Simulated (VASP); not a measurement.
A 71-atom supercell of AlN (wurtzite) holds Ti on the Al site with a neighbouring N vacancy in charge state +0. It is relaxed twice with PBE, and the energies compared are single points with HSE06 at those geometries: one without spin polarisation (closed shell, 0 μB), one spin-polarised with the total moment held at 2 μB. An open-shell state with zero total moment was not tried. Method of the single points: HSE06 screened hybrid, VASP's PBE PAW potentials (set 64) (plane waves; VASP 6.6.1). Numerical set-up: PREC = Normal, LREAL = Auto, ISYM = 0, EDIFF = 1E-5, 400 eV cut-off, 1×1×1 Γ-centred mesh, Gaussian smearing of 0.050 eV, potentials Al N Ti.

The supercell is sampled at Γ alone, which is coarse: total energies, pressure and levels can be off, energies of defects by several tenths of an eV.

Q: Which spin state lies lower, and by how much?

A: The state with 2 μB lies lower, by 0.51 eV.

The cell is a supercell with a defect, built from AlN (wurtzite). The cell's shape comes from a PBE relaxation.
